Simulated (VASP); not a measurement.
All values below come from PBE GGA, VASP's PBE PAW potentials (set 64) (plane waves; VASP).

Input for VASP

**INCAR**
```
SYSTEM = AlB2
PREC = Accurate
ENCUT = 620
EDIFF = 1E-6
NELM = 100
ALGO = Normal
LREAL = .FALSE.
LASPH = .TRUE.
ISMEAR = 1
SIGMA = 0.1
GGA = PE
LWAVE = .FALSE.
LCHARG = .FALSE.
IBRION = 2
ISIF = 3
NSW = 40
EDIFFG = -0.02
PSTRESS = 100
```

**POSCAR**
```
AlB2
1
    1.4920215401    -2.5842566434     0.0000000000
    1.4920215401     2.5842566434     0.0000000000
    0.0000000000     0.0000000000     3.2512142732
Al B
1 2
Direct
  0.0000000000   0.0000000000   0.0000000000
  0.3333330000   0.6666670000   0.5000000000
  0.6666670000   0.3333330000   0.5000000000
```

**KPOINTS**
```
Automatic mesh
0
Gamma
12 12 9
0 0 0
```

POTCAR, in this order: Al B (PBE.64 set). Program: vasp_std.

What will the output report for the number of irreducible k-points (NKPTS), largest plane-wave count, number of space-group operations, FFT grid (NGX, NGY, NGZ)?

```json
{
 "number of irreducible k-points (NKPTS)": "95",
 "largest_plane_wave_count": "900",
 "number_of_space_group_operations": "24",
 "FFT grid (NGX, NGY, NGZ)": "24 × 24 × 28"
}
```

The compound is AlB2 in the AlB2 type structure. This run relaxes it under an external pressure of 10 GPa. Symmetry was kept, so distortions that lower it aren't found. The electron count is odd and the run is not spin-polarised, which forces a metal.
